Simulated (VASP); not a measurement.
Energy against volume of TlCl (CsCl type). These are rev-vdW-DF2, VASP's PBE PAW potentials (set 64) (plane waves; VASP 6.6.1) values and carry that method's errors.

```tsv
V (Å³/atom)	E (eV/atom)
26.151	-0.92615
26.986	-0.93424
27.820	-0.93706
28.655	-0.93554
29.490	-0.93034
```

Question: Fit a third-order Birch-Murnaghan equation of state.

Answer: 
```
Property                                          Value
---------------------------------------  --------------
volume per atom                          27.92 Å^3/atom
bulk modulus                                   27.4 GPa
pressure derivative of the bulk modulus            5.08
lattice constant a                              3.822 Å
```

The compound is TlCl in the CsCl type structure. It was relaxed first.
